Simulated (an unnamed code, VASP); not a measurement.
# Co5Si22 (CoSi2/Si(111) contact) in two plane-wave programs, part 3 of 3

One calculation is typed for both programs; each brings its own data sets. How far apart do they land? Of the first pair: The structure shown is the start of the unnamed-code relaxation below; VASP solves that cell, so the two are compared at the walk's first step.

VASP 6.6.1 and the unnamed code.

So far. Step 4 (Differences): The forces differ by 3.1 meV/Å r.m.s., which is 1.7 % of the r.m.s. force of 0.185 eV/Å (both taken over all components). VASP's last cycles still show a density residual of 9e-03, so its state may not be settled. Step 5 (unnamed code: relaxation, PBE): This is the run of step 2 again, met here at its other cell.

### 6. VASP: single point, PBE, cell relaxed in part, pair 2

Level of this step: PBE, no spin polarisation; plane waves and PAW (Si, Co) (VASP).

The same cell, functional, mesh and smearing now go to VASP, with its own data sets.

INCAR reads:

```
SYSTEM = Co5Si22
PREC = Accurate
ENCUT = 600
EDIFF = 1E-06
NELM = 120
ISMEAR = -1
SIGMA = 0.05
LREAL = .FALSE.
ALGO = Normal
GGA = PE
NBANDS = 88
LASPH = .TRUE.
LORBIT = 11
LWAVE = .FALSE.
LCHARG = .FALSE.
ISIF = 2
GGA_COMPAT = .FALSE.
KPAR = 4
```

POSCAR reads:

```
Co5Si22
1.0
    3.8402969286      0.0000000000      0.0000000000
   -1.9201484643      3.3257946983      0.0000000000
    0.0000000000      0.0000000000     34.7399822542
Si Co
22 5
Direct
    0.6666666666      0.3333333333      0.0044535986
    0.3333333333      0.6666666666      0.0405399082
    0.9999999999      1.0000000000      0.0887154088
    0.6666666666      0.3333333333      0.1301097668
    0.3333333333      0.6666666666      0.1749007974
    0.9999999999      1.0000000000      0.2180448611
    0.6666666666      0.3333333333      0.2628358916
    0.3333333333      0.6666666666      0.3042302496
    0.9999999999      1.0000000000      0.3524057502
    0.6666666666      0.3333333333      0.3884920598
    0.6666666666      0.3333333333      0.4570277457
    0.3333333333      0.6666666666      0.4799996560
    0.3333333333      0.6666666666      0.5482130299
    0.9999999999      1.0000000000      0.5712548018
    0.9999999999      1.0000000000      0.6393871622
    0.6666666666      0.3333333333      0.6624105192
    0.6666666666      0.3333333333      0.7305351392
    0.3333333333      0.6666666666      0.7535584962
    0.3333333333      0.6666666666      0.8216908566
    0.9999999999      1.0000000000      0.8447326285
    0.9999999999      1.0000000000      0.9129460024
    0.6666666666      0.3333333333      0.9359179127
    0.9999999999      1.0000000000      0.0237145508
    0.3333333333      0.6666666666      0.1076833670
    0.6666666666      0.3333333333      0.1964728292
    0.9999999999      1.0000000000      0.2852622914
    0.3333333333      0.6666666666      0.3692311076
```

KPOINTS reads:

```
Automatic mesh
0
Gamma
10 10 1
0 0 0
```

The projector-augmented-wave data sets are Si and Co (PBE family, release 64).

Started as:

```bash
$ mpirun -np 4 vasp_std
```

The log of the run:

```text
[banner, memory and clock lines left out]
running    4 mpi-ranks, on    1 nodes
[...]
[... a notice as in an earlier step ...]

 LDA part: xc-table for (Slater+PW92), standard interpolation
 POSCAR, INCAR and KPOINTS ok, starting setup
[...]
entering main loop
       N       E                     dE             d eps       ncg     rms          rms(c)
DAV:   1     0.890665405746E+03    0.89067E+03   -0.55194E+04  2464   0.155E+03
DAV:   2    -0.572790889936E+02   -0.94794E+03   -0.90397E+03  2496   0.343E+02
DAV:   3    -0.161815205990E+03   -0.10454E+03   -0.98140E+02  3024   0.124E+02
DAV:   4    -0.167891595002E+03   -0.60764E+01   -0.59828E+01  3240   0.290E+01
[...]
DAV:  35    -0.160058806538E+03   -0.40394E-05   -0.85029E-05  3408   0.367E-02    0.254E-02
DAV:  36    -0.160058808746E+03   -0.22078E-05   -0.20742E-05  2792   0.165E-02    0.321E-02
DAV:  37    -0.160058808759E+03   -0.12881E-07   -0.36208E-07  1688   0.456E-03
   1 F= -.16005881E+03 E0= -.16003750E+03  d E =-.426258E-01
```

OUTCAR, selected parts (step 6):

```text
  Total        2.1941584      2.1941584     -0.4559159      0.0000000     -0.0000000      0.0000000
  in kB        7.9229832      7.9229832     -1.6462868      0.0000000     -0.0000000      0.0000000
  external PRESSURE =       4.7332265 kB  Pullay stress =       0.0000000 kB

 POSITION                                       TOTAL-FORCE (eV/Angst)
 -----------------------------------------------------------------------------------
      1.92015      1.10860      0.15472        -0.000000     -0.000000     -0.004334
     -0.00000      2.21720      1.40836         0.000000     -0.000000     -0.011793
      3.84030      0.00000      3.08197         0.000000     -0.000000      0.019472
      1.92015      1.10860      4.52001        -0.000000      0.000000      0.000979
     -0.00000      2.21720      6.07605        -0.000000     -0.000000      0.001364
      3.84030      0.00000      7.57487         0.000000      0.000000     -0.001364
      1.92015      1.10860      9.13091         0.000000     -0.000000     -0.000979
     -0.00000      2.21720     10.56895        -0.000000      0.000000     -0.019472
      3.84030      0.00000     12.24257        -0.000000      0.000000      0.011793
      1.92015      1.10860     13.49621         0.000000     -0.000000      0.004334
      1.92015      1.10860     15.87714         0.000000     -0.000000     -0.005047
     -0.00000      2.21720     16.67518         0.000000     -0.000000      0.002067
     -0.00000      2.21720     19.04491         0.000000     -0.000000      0.001062
      3.84030      0.00000     19.84538         0.000000     -0.000000     -0.001905
[...]
-----------------------------------------------------------------------------------
    total drift:                                0.000000     -0.000000     -0.000029

  FREE ENERGIE OF THE ION-ELECTRON SYSTEM (eV)
  ---------------------------------------------------
  free  energy   TOTEN  =      -160.0588087586 eV

  energy  without entropy=     -160.0161829582  energy(sigma->0) =     -160.03749586

[... 1 part as in an earlier step ...]

[... 2 further parts left out ...]
[key lines of the parts left out:]
E-fermi :   7.4970
```

The run ends at a pressure of 0.47 GPa, with forces up to 0.019 eV/Å.

### 7. Comparison

What differs besides the data sets and the points named for the pairs above, as far as they apply: the data sets hold 173 valence electrons in the unnamed code (on its default PAW (the set named soft_2) files) and 133 in VASP; the cutoff is 420 eV in the unnamed code and 600 eV in VASP. Total energies have different zeros and are not compared.

Compared:

| quantity | unnamed code | VASP | difference |
| --- | --- | --- | --- |
| pressure (GPa) | 0.63 | 0.47 | +0.15 |

The largest component of a force difference here is 18 meV/Å. VASP's last cycles still show a density residual of 3e-03, so its state may not be settled.

### 8. Outcome

```json
{
  "r.m.s. force difference (single point, PBE, start cell, pair 1)": "3.1 meV/Å",
  "difference in pressure (single point, PBE, cell relaxed in part, pair 2)": "0.15 GPa"
}
```

**Reading.** The r.m.s. force difference is 3.1 meV/Å (single point, PBE, start cell, pair 1), within the 12 meV/Å picked in this series as the mark of a large difference. The data sets hold unlike numbers of valence electrons (173 in the unnamed code and 133 in VASP), so part of the differences may come from the potentials. Such differences can come from data sets, numerical settings and the points named under the comparisons, not from the functional's error against experiment.

[Lines on the potential files, build, host, timing and source positions are cut from VASP's logs without a mark.]

[Logs are printed without paths, hosts, clocks, repeated set-up lines and the standing remarks that a program may print on its own settings, such as how far it seeks lower states.]

[Hosts, paths, dates, database ids (printed as entryN), source tags and the programs' standing remarks are cut or masked in the printed files.]

[VASP runs that did not converge can be left out without a line of their own.]
